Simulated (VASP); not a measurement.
Given:

```
CELL_PARAMETERS angstrom
      3.52500     2.03516     3.31067
     -3.52500     2.03516     3.31067
      0.00000    -4.07032     3.31067
ATOMIC_POSITIONS crystal
  Ge 0.26765 0.27332 0.26960
  Ge 0.74283 0.73965 0.72310
  P  0.79167 0.25734 0.79550
  P  0.79862 0.78976 0.25380
  P  0.25035 0.79361 0.79428
  P  0.20303 0.74055 0.20269
  P  0.74943 0.21462 0.20092
  P  0.19643 0.19115 0.76011
```

Computed with PBEsol GGA, VASP's PBE PAW potentials (set 64) (plane waves; VASP). Run with 300 eV cut-off, 3×3×3 Γ-centred mesh, Fermi-Dirac smearing of 0.10 eV, potentials Ge_d P.

At this cut-off the stress carries a Pulay error, which pulls relaxed volumes low.

Question: What does the run give for the energy per atom (σ→0), pressure, band gap (on the k-mesh) with the smallest direct gap where there is one?

Answer: 
band gap (on the k-mesh): none (metal, semimetal or under 0.01 eV)
energy per atom (σ→0): -5.530 eV/atom
pressure: 3.01 GPa

The absolute energy has meaning only against runs of the same code, potentials and settings.

The structure comes from a measured GeP3 entry of the Crystallography Open Database, whose conditions weren't checked. The cell was not relaxed at this level, atoms are displaced from their ideal sites. The k-mesh is coarse (spacing up to 0.40 per Å, 2π included), so the numbers may not be converged in it.
